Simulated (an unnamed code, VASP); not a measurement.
# Al (zigzag Al chain) in two plane-wave programs, part 2 of 2

One calculation is typed for both programs; each brings its own data sets. How far apart do they land? Of the first pair: The structure shown is the start of the unnamed-code relaxation below; VASP solves that cell, so the two are compared at the walk's first step.

VASP 6.6.1 and the unnamed code.

So far: The structure; the unnamed code: relaxation, PBE; VASP: single point, PBE, start cell, pair 1.

In doubt: warnings of the run leave room for a lower electronic state (step 2), so energies may not be the lowest and differences between runs may mislead.

### Step 3. VASP: single point, PBE, start cell, pair 1 (continued)

Level of this step: PBE, zero-moment start; plane waves and PAW (Al) (VASP).

Numbers of over 12 decimals in the logs are rounded to 6 here.

OUTCAR, selected parts (step 3):

```text
ion  position               nearest neighbor table
   1  0.440  0.500  0.000-   2 2.30   2 2.30
   2  0.560  0.500  0.500-   1 2.30   1 2.30

  LATTYP: Found a simple orthorhombic cell.
 ALAT       =     4.0597930000
 B/A-ratio  =     1.8473848297
 C/A-ratio  =     2.2168617957

 Subroutine GETGRP returns: Found  8 space group operations
 (whereof  4 operations were pure point group operations)

The static configuration has the point symmetry C_2v.
 The point group associated with its full space group is D_2h.

 Found     11 irreducible k-points:

   k-points           NKPTS =     11   k-points in BZ     NKDIM =     11   number of bands    NBANDS=     10

   dimension x,y,z NGX =    60 NGY =   50 NGZ =   28
   dimension x,y,z NGXF=   120 NGYF=  100 NGZF=   56

   ENCUT  =  400.0 eV  29.40 Ry    5.42 a.u.  14.68 12.23  6.62*2*pi/ulx,y,z

   NELECT =       6.0000    total number of electrons

 k-points in reciprocal lattice and weights: Automatic mesh
   0.00000000  0.00000000  0.00000000       0.050
   0.00000000  0.00000000  0.05000000       0.100
   0.00000000  0.00000000  0.10000000       0.100
   0.00000000  0.00000000  0.15000000       0.100
   0.00000000  0.00000000  0.20000000       0.100
   0.00000000  0.00000000  0.25000000       0.100
   0.00000000  0.00000000  0.30000000       0.100
   0.00000000  0.00000000  0.35000000       0.100
   0.00000000  0.00000000  0.40000000       0.100
   0.00000000  0.00000000  0.45000000       0.100
   0.00000000  0.00000000  0.50000000       0.050

 average (electrostatic) potential at core
       1 -83.0281       2 -83.0281

 E-fermi :  -2.8060

 spin component 1
 k-point     1 :       0.0000    0.0000    0.0000
  band No.  band energies     occupation
      1      -9.3681      1.00000
      2      -3.9810      1.00000
      3      -3.1982      0.99961
      4      -2.3681      0.00016
      5      -0.5681      0.00000
      6       0.9252      0.00000
      7       0.9353      0.00000
      8       1.2619      0.00000
    ...

 k-point     2 :       0.0000    0.0000    0.0500
  band No.  band energies     occupation
      1      -9.3463      1.00000
      2      -3.9688      1.00000
      3      -3.1773      0.99941
      4      -2.5247      0.00359
      5      -0.5551      0.00000
      6       0.9447      0.00000
      7       1.1256      0.00000
      8       1.2700      0.00000
    ...

 k-point     3 :       0.0000    0.0000    0.1000
  band No.  band energies     occupation
      1      -9.2810      1.00000
      2      -3.9427      1.00000
      3      -3.1147      0.99793
      4      -2.9007      0.86931
      5      -0.5187      0.00000
      6       1.0013      0.00000
      7       1.2880      0.00000
      8       1.6101      0.00000
      9       2.2008      0.00000
    ...

 k-point     4 :       0.0000    0.0000    0.1500
  band No.  band energies     occupation
      1      -9.1723      1.00000
      2      -3.9738      1.00000
      3      -3.2962      0.99994
      4      -3.0105      0.98355
      5      -0.4688      0.00000
      6       1.0876      0.00000
      7       1.2919      0.00000
      8       2.0298      0.00000
      9       2.2466      0.00000
    ...

 k-point     5 :       0.0000    0.0000    0.2000
  band No.  band energies     occupation
      1      -9.0205      1.00000
      2      -4.2731      1.00000
      3      -3.4241      1.00000
      4      -2.8648      0.76421
      5      -0.4281      0.00000
      6       1.1747      0.00000
      7       1.2237      0.00000
      8       1.8151      0.00000
      9       2.8850      0.00000
    ...

 k-point     6 :       0.0000    0.0000    0.2500
  band No.  band energies     occupation
      1      -8.8259      1.00000
      2      -4.7722      1.00000
      3      -3.3165      0.99996
      4      -2.6777      0.07140
      5      -0.4423      0.00000
      6       1.0030      0.00000
      7       1.1842      0.00000
      8       1.7403      0.00000
    ...

  Total        1.9403811      0.2381605      6.6096359      0.0000000      0.0000000      0.0000000
  in kB       11.3446203      1.3924277     38.6438562      0.0000000      0.0000000      0.0000000
  external PRESSURE =      17.1269681 kB  Pullay stress =       0.0000000 kB

  energy-cutoff  :      400.00
  volume of cell :      274.04
      direct lattice vectors                 reciprocal lattice vectors
     9.000000000  0.000000000  0.000000000     0.111111111  0.000000000  0.000000000
     0.000000000  7.500000000  0.000000000     0.000000000  0.133333333  0.000000000
     0.000000000  0.000000000  4.059793000     0.000000000  0.000000000  0.246317977

 POSITION                                       TOTAL-FORCE (eV/Angst)
 -----------------------------------------------------------------------------------
      3.96034      3.75000      0.00000        -1.653401      0.000000      0.000000
      5.03966      3.75000      2.02990         1.653401      0.000000      0.000000
 -----------------------------------------------------------------------------------
    total drift:                               -0.000008      0.000000      0.000021

  FREE ENERGIE OF THE ION-ELECTRON SYSTEM (eV)
  ---------------------------------------------------
  free  energy   TOTEN  =        -3.3325029566 eV

  energy  without entropy=       -3.3133900164  energy(sigma->0) =       -3.32294649

 total charge
# of ion       s       p       d       tot
------------------------------------------
    1        0.537   0.327   0.000   0.864
    2        0.537   0.327   0.000   0.864
--------------------------------------------------
tot          1.074   0.653   0.000   1.728

 magnetization (x)
# of ion       s       p       d       tot
------------------------------------------
    1       -0.000   0.000   0.000  -0.000
    2       -0.000   0.000   0.000  -0.000
--------------------------------------------------
tot         -0.000   0.000   0.000  -0.000

[... 5 further parts left out ...]
```

### Step 4. Side by side

Known differences besides the potentials themselves: the cutoff is 420 eV in the unnamed code and 400 eV in VASP. Total energies have different zeros and are not compared.

Forces (eV/Å; atoms numbered as in POSCAR):

```
atom       unnamed x, y, z          VASP x, y, z
 Al1  -1.654, 0.000, 0.000  -1.653, 0.000, 0.000
 Al2   1.654, 0.000, 0.000   1.653, 0.000, 0.000
```

The forces differ by 0.1 meV/Å r.m.s., which is 0.0 % of the r.m.s. force of 0.955 eV/Å (both taken over all components). Moments aren't recorded for both runs of this pair, so they may hold unlike magnetic states.

### Step 5. The unnamed code: relaxation, PBE

This run makes the geometry at which the two programs are then compared. The cell compared in this pair holds 165.81 Å³, against 274.04 Å³ for the pair before.

The structure compared here is the end of the unnamed-code relaxation.

This is the run of step 2 again, met here at its other cell.

### Step 6. VASP: single point, PBE, cell relaxed in part, pair 2

The same cell, functional, mesh and smearing now go to VASP, with its own data sets.

INCAR reads:

```
SYSTEM = Al
PREC = Accurate
ENCUT = 500
EDIFF = 1E-06
NELM = 200
ISMEAR = -1
SIGMA = 0.05
LREAL = .FALSE.
ALGO = Normal
GGA = PE
NBANDS = 10
ISPIN = 2
MAGMOM = -0 -0
LORBIT = 11
LWAVE = .FALSE.
LCHARG = .FALSE.
ISIF = 2
LASPH = .TRUE.
GGA_COMPAT = .FALSE.
```

POSCAR reads:

```
Al
1.0
    9.0000000000      0.0000000000      0.0000000000
    0.0000000000      7.5000000000      0.0000000000
    0.0000000000      0.0000000000      2.4564871420
Al
2
Direct
    0.3666494402      0.5000000000      0.0000000000
    0.6333505598      0.5000000000      0.5000000000
```

KPOINTS reads:

```
Automatic mesh
0
Gamma
1 1 20
0 0 0
```

Potentials, in the order of the species: Al (PBE family, release 64).

The run is started by

```
$ mpirun -np 1 vasp_std
```

Log:

```text
[... set-up lines as in an earlier step ...]
 entering main loop
       N       E                     dE             d eps       ncg     rms          rms(c)
DAV:   1     0.928529894584E+01    0.92853E+01   -0.18270E+03   440   0.377E+02
DAV:   2    -0.531648324876E+01   -0.14602E+02   -0.13471E+02   644   0.508E+01
DAV:   3    -0.578844062958E+01   -0.47196E+00   -0.47074E+00   538   0.971E+00
DAV:   4    -0.579915558302E+01   -0.10715E-01   -0.10714E-01   664   0.187E+00
[...]
DAV:  15    -0.531135663499E+01   -0.30292E-05   -0.51226E-06   466   0.108E-02    0.171E-03
DAV:  16    -0.531135815266E+01   -0.15177E-05   -0.95925E-07   468   0.645E-03    0.731E-04
DAV:  17    -0.531135846318E+01   -0.31052E-06   -0.34612E-07   406   0.296E-03
   1 F= -.53113585E+01 E0= -.53056612E+01  d E =-.113945E-01  mag=     0.0000
```

From OUTCAR (step 6):

```text
  Total       -0.4982821      0.2766334     -0.0290808      0.0000000      0.0000000      0.0000000
  in kB       -4.8146823      2.6729875     -0.2809947      0.0000000      0.0000000      0.0000000
  external PRESSURE =      -0.8075632 kB  Pullay stress =       0.0000000 kB

 POSITION                                       TOTAL-FORCE (eV/Angst)
 -----------------------------------------------------------------------------------
      3.29984      3.75000      0.00000         0.000693      0.000000      0.000000
      5.70016      3.75000      1.22824        -0.000693      0.000000      0.000000
 -----------------------------------------------------------------------------------
    total drift:                                0.000000      0.000000     -0.000000

  FREE ENERGIE OF THE ION-ELECTRON SYSTEM (eV)
  ---------------------------------------------------
  free  energy   TOTEN  =        -5.3113584632 eV

  energy  without entropy=       -5.2999639915  energy(sigma->0) =       -5.30566123

 magnetization (x)
# of ion       s       p       d       tot
------------------------------------------
    1        0.000  -0.000   0.000  -0.000
    2        0.000  -0.000   0.000  -0.000
--------------------------------------------------
tot          0.000  -0.000   0.000  -0.000

[... 1 part as in an earlier step ...]

[... 2 further parts left out ...]
[key lines of the parts left out:]
E-fermi :  -1.6326
```

### Step 7. Comparison

What differs besides the data sets and the points named for the pairs above, as far as they apply: the cutoff is 420 eV in the unnamed code and 500 eV in VASP; the unnamed code's pressure holds a Pulay correction, VASP's none. Total energies have different zeros and are not compared.

The two programs side by side:

```
      quantity  unnamed  VASP  difference
pressure (GPa)   -0.08  -0.08        0.00
```

### Step 8. What came out

| Quantity | Value |
| --- | --- |
| r.m.s. force difference (single point, PBE, start cell, pair 1) | 0.012 % of the r.m.s. force |
| difference in pressure (single point, PBE, cell relaxed in part, pair 2) | 0.0048 GPa |

What this shows: The difference in pressure is 0.0048 GPa (single point, PBE, cell relaxed in part, pair 2), within the 1 GPa picked in this series as the mark of a large difference. Such differences can come from data sets, numerical settings and the points named under the comparisons, not from the functional's error against experiment.

[Lines on the potential files, build, host, timing and source positions are cut from VASP's logs without a mark.]

[Logs are printed without paths, hosts, clocks, repeated set-up lines and the standing remarks that a program may print on its own settings, such as how far it seeks lower states.]

[Hosts, paths, dates, database ids (printed as entryN), source tags and the programs' standing remarks are cut or masked in the printed files.]

[VASP runs that did not converge can be left out without a line of their own.]
